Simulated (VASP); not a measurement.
Write the native input for VASP 6.6.1 that does the following.

```
Task                   : single point
Functional             : PBE
Dispersion             : D3(BJ)
Potentials or basis    : VASP PAW PBE potentials, release 64 (Al, O, N, H)
Cutoff                 : 400 eV
k mesh                 : 1 × 1 × 1
Occupations            : gaussian, width 0.05 eV
Spin                   : no spin polarisation
Further INCAR settings : LREAL = Auto; ALGO = Normal; EDIFF = 1e-06; ISYM = 0
```

The structure of Al32H3NO48 lies in POSCAR:

```
Al32H3NO48
1.0
    9.5180000000      0.0000000000      0.0000000000
   -4.7590000000      8.2428297932      0.0000000000
    0.0000000000      0.0000000000     23.6715122133
Al O N H
32 48 1 3
Direct
    0.0000000000      0.0000000000      0.1970793680
    0.3333333333      0.1666666667      0.3800137447
    0.3333333333      0.1666666667      0.2678822892
    0.1666666667      0.3333333333      0.4508166659
    0.0000000000      0.0000000000      0.3593494775
    0.3333333333      0.1666666667      0.1056121796
    0.1666666667      0.3333333333      0.1764151008
    0.1666666667      0.3333333333      0.2885465564
    0.0000000000      0.5000000000      0.1970793680
    0.3333333333      0.6666666667      0.3800137447
    0.3333333333      0.6666666667      0.2678822892
    0.1666666667      0.8333333333      0.4508166659
    0.0000000000      0.5000000000      0.3593494775
    0.3333333333      0.6666666667      0.1056121796
    0.1666666667      0.8333333333      0.1764151008
    0.1666666667      0.8333333333      0.2885465564
    0.5000000000      0.0000000000      0.1970793680
    0.8333333333      0.1666666667      0.3800137447
    0.8333333333      0.1666666667      0.2678822892
    0.6666666667      0.3333333333      0.4508166659
    0.5000000000      0.0000000000      0.3593494775
    0.8333333333      0.1666666667      0.1056121796
    0.6666666667      0.3333333333      0.1764151008
    0.6666666667      0.3333333333      0.2885465564
    0.5000000000      0.5000000000      0.1970793680
    0.8333333333      0.6666666667      0.3800137447
    0.8333333333      0.6666666667      0.2678822892
    0.6666666667      0.8333333333      0.4508166659
    0.5000000000      0.5000000000      0.3593494775
    0.8333333333      0.6666666667      0.1056121796
    0.6666666667      0.8333333333      0.1764151008
    0.6666666667      0.8333333333      0.2885465564
    0.1531200000      0.0000000000      0.1410136402
    0.0000000000      0.1531200000      0.1410136402
    0.3468800000      0.3468800000      0.1410136402
    0.4864533333      0.1666666667      0.3239480170
    0.3333333333      0.3197866667      0.3239480170
    0.1802133333      0.0135466667      0.3239480170
    0.3468800000      0.0000000000      0.4154152053
    0.0000000000      0.3468800000      0.4154152053
    0.1531200000      0.1531200000      0.4154152053
    0.0135466667      0.3333333333      0.2324808286
    0.1666666667      0.1802133333      0.2324808286
    0.3197866667      0.4864533333      0.2324808286
    0.1531200000      0.5000000000      0.1410136402
    0.0000000000      0.6531200000      0.1410136402
    0.3468800000      0.8468800000      0.1410136402
    0.4864533333      0.6666666667      0.3239480170
    0.3333333333      0.8197866667      0.3239480170
    0.1802133333      0.5135466667      0.3239480170
    0.3468800000      0.5000000000      0.4154152053
    0.0000000000      0.8468800000      0.4154152053
    0.1531200000      0.6531200000      0.4154152053
    0.0135466667      0.8333333333      0.2324808286
    0.1666666667      0.6802133333      0.2324808286
    0.3197866667      0.9864533333      0.2324808286
    0.6531200000      0.0000000000      0.1410136402
    0.5000000000      0.1531200000      0.1410136402
    0.8468800000      0.3468800000      0.1410136402
    0.9864533333      0.1666666667      0.3239480170
    0.8333333333      0.3197866667      0.3239480170
    0.6802133333      0.0135466667      0.3239480170
    0.8468800000      0.0000000000      0.4154152053
    0.5000000000      0.3468800000      0.4154152053
    0.6531200000      0.1531200000      0.4154152053
    0.5135466667      0.3333333333      0.2324808286
    0.6666666667      0.1802133333      0.2324808286
    0.8197866667      0.4864533333      0.2324808286
    0.6531200000      0.5000000000      0.1410136402
    0.5000000000      0.6531200000      0.1410136402
    0.8468800000      0.8468800000      0.1410136402
    0.9864533333      0.6666666667      0.3239480170
    0.8333333333      0.8197866667      0.3239480170
    0.6802133333      0.5135466667      0.3239480170
    0.8468800000      0.5000000000      0.4154152053
    0.5000000000      0.8468800000      0.4154152053
    0.6531200000      0.6531200000      0.4154152053
    0.5135466667      0.8333333333      0.2324808286
    0.6666666667      0.6802133333      0.2324808286
    0.8197866667      0.9864533333      0.2324808286
    0.6666666667      0.8333333333      0.5262491091
    0.7001820985      0.9472270591      0.5392240958
    0.5511015418      0.7593911609      0.5392243127
    0.6531200000      0.6531200000      0.4563927310
```

The cell was built by a generator and needn't be a form met in nature.

One way to write it, as run:

INCAR

```
SYSTEM = Al32H3NO48
ALGO     = Normal         ! electronic algorithm
EDIFF    = 1E-6           ! SCF threshold, eV
ENCUT    = 400            ! plane-wave cutoff, eV
GGA      = PE             ! functional
ISIF     = 2              ! what is computed and relaxed
ISMEAR   = 0              ! smearing method
ISYM     = 0            
IVDW     = 12             ! dispersion correction
LASPH    = .True.         ! aspherical terms in the spheres
LCHARG   = .False.        ! write CHGCAR
LREAL    = Auto         
LUSENCCL = .False.      
LWAVE    = .False.        ! write WAVECAR
NELM     = 60             ! most SCF steps
PREC     = Accurate       ! precision mode
SIGMA    = 0.05           ! smearing width, eV
```

KPOINTS

```
k-points
0
Gamma
  1 1 1
  0 0 0
```

Potentials or basis: VASP PAW PBE potentials, release 64 (Al, O, N, H).

Command:

```bash
$ cat potpaw_PBE.64/Al/POTCAR potpaw_PBE.64/O/POTCAR potpaw_PBE.64/N/POTCAR potpaw_PBE.64/H/POTCAR > POTCAR
$ mpirun -np 1 vasp_gam > vasp.out
```

Results of the run:

```json
{"Largest force": "7.794 eV/Å", "Band gap on the k mesh": "0.16 eV, direct", "Dispersion energy per atom": "-0.172 eV"}
```

Run time: 2.8 min on 1 × NVIDIA H100 80GB with 1 thread of AMD EPYC 7R13 Processor (Zen 3) (shared host), peak memory 1.9 GiB.
